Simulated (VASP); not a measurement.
Computed with PBEsol GGA, VASP's PBE PAW potentials (set 64) (plane waves; VASP).

Input for VASP

### KPOINTS
```
Automatic mesh
0
Gamma
8 8 8
0 0 0
```

INCAR:
```
! general
SYSTEM   =  EuGe2
PREC     =  Accurate
ENCUT    =  480
LREAL    =  .False.
LASPH    =  .True.

! electronic loop
EDIFF    =  1E-7
NELM     =  100
ALGO     =  Normal
LMAXMIX  =  6

! smearing
ISMEAR   =  1
SIGMA    =  0.1

! functional
GGA      =  PS

! ions
ISIF     =  2

! output
LWAVE    =  .False.
LCHARG   =  .False.
```

File POSCAR:
```
EuGe2
4.2954690
  0.9999999679   0.0000000000   0.0000000000
 -0.4999999840   0.8660253279   0.0000000000
  0.0000000000   0.0000000000   0.9468235716
Eu Ge
1 2
Cart
 -0.4999999840   0.8660253279   0.0000000000
  0.5000004839   0.2886748206   0.4914392191
 -0.0000005000   0.5773505073   0.4553843525
```

POTCAR, in this order: Eu_2 Ge_d (PBE.64 set). Program: vasp_std.

The run wrote:

**OSZICAR**
```
       N       E                     dE             d eps       ncg     rms          rms(c)
DAV:   1     0.263523169399E+03    0.26352E+03   -0.17131E+04  2996   0.347E+03
DAV:   2     0.240706153270E+02   -0.23945E+03   -0.23666E+03  3578   0.680E+02
DAV:   3    -0.125970653739E+02   -0.36668E+02   -0.36177E+02  4136   0.177E+02
DAV:   4    -0.140314367056E+02   -0.14344E+01   -0.13943E+01  3620   0.371E+01
DAV:   5    -0.140892892328E+02   -0.57853E-01   -0.57839E-01  4142   0.852E+00    0.146E+01
DAV:   6    -0.140555779106E+02    0.33711E-01   -0.75870E-02  4442   0.475E+00    0.866E+00
DAV:   7    -0.140482089476E+02    0.73690E-02   -0.52045E-02  4604   0.328E+00    0.335E-01
DAV:   8    -0.140473827909E+02    0.82616E-03   -0.71008E-03  3364   0.151E+00    0.102E-01
DAV:   9    -0.140473819352E+02    0.85562E-06   -0.73227E-04  4610   0.304E-01    0.222E-02
DAV:  10    -0.140473812766E+02    0.65859E-06   -0.28700E-05  3344   0.612E-02    0.133E-02
DAV:  11    -0.140473811337E+02    0.14295E-06   -0.46966E-06  4394   0.194E-02    0.596E-03
DAV:  12    -0.140473811014E+02    0.32284E-07   -0.62686E-07  3180   0.737E-03
   1 F= -.14047381E+02 E0= -.14047531E+02  d E =0.448269E-03
```

**OUTCAR**
```
------------------------ aborting loop because EDIFF is reached ----------------------------------------
  FORCE on cell =-STRESS in cart. coord.  units (eV):
  Direction    XX          YY          ZZ          XY          YZ          ZX
  --------------------------------------------------------------------------------------
  Total        0.0619488      0.0619488      0.0285187     -0.0000000      0.0000000      0.0000000
  in kB        1.5272559      1.5272557      0.7030872     -0.0000000      0.0000000      0.0000000
  external PRESSURE =       1.2525329 kB  Pullay stress =       0.0000000 kB
  volume of cell :       64.99
      direct lattice vectors                 reciprocal lattice vectors
     4.295468862  0.000000000  0.000000000     0.232803457  0.134409146  0.000000000
    -2.147734431  3.719984949  0.000000000     0.000000000  0.268818292  0.000000000
     0.000000000  0.000000000  4.067051300     0.000000000  0.000000000  0.245878384
 POSITION                                       TOTAL-FORCE (eV/Angst)
 -----------------------------------------------------------------------------------
      0.00000      0.00000      0.00000        -0.000000      0.000000      0.000000
      2.14774      1.23999      2.11096         0.000000     -0.000000      0.006753
     -0.00000      2.47999      1.95609        -0.000000      0.000000     -0.006753
 -----------------------------------------------------------------------------------
    total drift:                               -0.000000      0.000000      0.000000
  FREE ENERGIE OF THE ION-ELECTRON SYSTEM (eV)
  ---------------------------------------------------
  free  energy   TOTEN  =       -14.0473811014 eV

  energy  without entropy=      -14.0478293708  energy(sigma->0) =      -14.04753052
```
(Selected blocks of OUTCAR.)

OUTCAR:
```
 val. band max:        5.0031835245   @ k =   0.2500   0.2500   0.1250

 cond. band min:       5.0360340969   @ k =   0.3750   0.0000   0.2500


 Fermi energy:         5.0306345532

 k-point     1 :       0.0000    0.0000    0.0000
  band No.  band energies     occupation
      1     -19.5186      2.00000
      2     -19.5186      2.00000
      3     -19.4612      2.00000
      4     -19.4411      2.00000
      5     -19.4411      2.00000
      6     -19.3944      2.00000
      7     -19.3944      2.00000
      8     -19.3246      2.00000
      9     -19.3246      2.00000
     10     -19.2793      2.00000
     11     -12.6812      2.00000
     12     -12.5587      2.00000
     13     -12.5587      2.00000
     14      -6.8844      2.00000
     15       2.0905      2.00000
     16       2.4017      2.00000
     17       2.4018      2.00000
     18       3.9832      2.00000
     19       5.1719     -0.06261
     20       7.3002      0.00000
     21       7.3003      0.00000
     22       9.1816      0.00000

 k-point     2 :       0.1250    0.0000    0.0000
  band No.  band energies     occupation
      1     -19.5358      2.00000
      2     -19.5320      2.00000
      3     -19.4683      2.00000
      4     -19.4382      2.00000
      5     -19.4344      2.00000
      6     -19.3802      2.00000
      7     -19.3764      2.00000
      8     -19.3278      2.00000
      9     -19.3227      2.00000
     10     -19.2798      2.00000
     11     -12.6737      2.00000
     12     -12.6067      2.00000
     13     -12.5681      2.00000
     14      -6.6848      2.00000
     15       0.4181      2.00000
     16       2.3189      2.00000
     17       3.7269      2.00000
     18       4.2471      2.00000
     19       5.2029     -0.03511
     20       6.9299     -0.00000
     21       7.4962      0.00000
     22       9.2986      0.00000

 k-point     3 :       0.2500    0.0000    0.0000
  band No.  band energies     occupation
      1     -19.5650      2.00000
...
```

The 4f electrons are frozen in the core of the lanthanide potential, so the 4f levels and their magnetism are missing. The run gives a metal: the "val. band max" and "cond. band min" are only the mesh's levels next to the Fermi energy, not the edges of a gap.

The structure comes from a computed database's EuGe2 entry (P-3m1). Its germanium layers are almost flat and c is shorter than a, whereas the known EuGe2 phase of the same space group has strongly puckered layers and c longer than a, so these bands and energies belong to a hypothetical form. It was relaxed first, which changed the volume by -8 %.
